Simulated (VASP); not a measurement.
```
CELL_PARAMETERS angstrom
      0.00000     2.88059     2.88059
      2.88059     0.00000     2.88059
      2.88059     2.88059     0.00000
ATOMIC_POSITIONS crystal
  Cd 0.00000 0.00000 0.00000
  S  0.25000 0.25000 0.25000
```

The numbers are results of LDA (Ceperley-Alder, Perdew-Zunger), VASP's LDA PAW potentials (set 64) (plane waves; VASP), not measurements. Run with 480 eV cut-off, 10×10×10 Γ-centred mesh, Gaussian smearing of 0.050 eV, potentials Cd S.

Each row applies one change to this cell, which was relaxed at other settings and keeps the small stress of the first row; at a fixed cut-off the stress holds a Pulay part, so it need not integrate to ΔE exactly. Stress is in GPa, positive when the cell is compressed; gaps are those on the k-mesh, and 0.00 means metallic.

| change | ΔE (meV/atom) | σxx | σyy | σzz | largest shear component, with its sign (GPa) | gap (eV) |
|---|---|---|---|---|---|---|
| none | 0.0 | 0.35 | 0.35 | 0.35 | 0.00 | 0.97 |
| uniaxial strain of +0.5 % along z | -0.2 | 0.04 | 0.04 | -0.07 | 0.00 | 0.96 |
| uniaxial strain of -0.5 % along z | 0.5 | 0.67 | 0.67 | 0.76 | 0.00 | 0.97 |
| uniaxial strain of +1.0 % along z | 0.0 | -0.26 | -0.26 | -0.47 | 0.00 | 0.94 |
| uniaxial strain of -1.0 % along z | 1.2 | 1.00 | 1.00 | 1.18 | 0.00 | 0.97 |
| uniaxial strain of +1.5 % along z | 0.4 | -0.55 | -0.55 | -0.88 | 0.00 | 0.92 |
| uniaxial strain of -1.5 % along z | 2.3 | 1.34 | 1.34 | 1.61 | 0.00 | 0.97 |
| uniaxial strain of +2.0 % along z | 1.2 | -0.84 | -0.84 | -1.28 | 0.00 | 0.91 |
| uniaxial strain of -2.0 % along z | 3.7 | 1.69 | 1.69 | 2.04 | 0.00 | 0.97 |
| uniaxial strain of +2.5 % along z | 2.3 | -1.11 | -1.11 | -1.67 | 0.00 | 0.89 |
| uniaxial strain of -2.5 % along z | ? | ? | ? | ? | ? | ? |
| uniaxial strain of +3.0 % along z | 3.6 | -1.37 | -1.37 | -2.06 | 0.00 | 0.88 |
| uniaxial strain of -3.0 % along z | ? | ? | ? | ? | ? | ? |

Q: Fill in the missing entries.

A: 
- uniaxial strain of -2.5 % along z, ΔE (meV/atom): 5.5
- uniaxial strain of -2.5 % along z, σxx: 2.05
- uniaxial strain of -2.5 % along z, σyy: 2.05
- uniaxial strain of -2.5 % along z, σzz: 2.47
- uniaxial strain of -2.5 % along z, largest shear component, with its sign (GPa): 0.00
- uniaxial strain of -2.5 % along z, gap (eV): 0.97
- uniaxial strain of -3.0 % along z, ΔE (meV/atom): 7.5
- uniaxial strain of -3.0 % along z, σxx: 2.42
- uniaxial strain of -3.0 % along z, σyy: 2.42
- uniaxial strain of -3.0 % along z, σzz: 2.91
- uniaxial strain of -3.0 % along z, largest shear component, with its sign (GPa): 0.00
- uniaxial strain of -3.0 % along z, gap (eV): 0.97

Failed runs are left out, and for metals the shear rows, which the mesh's noise covers.

The compound is CdS in the zinc blende structure, a metastable form; wurtzite is the usual one.
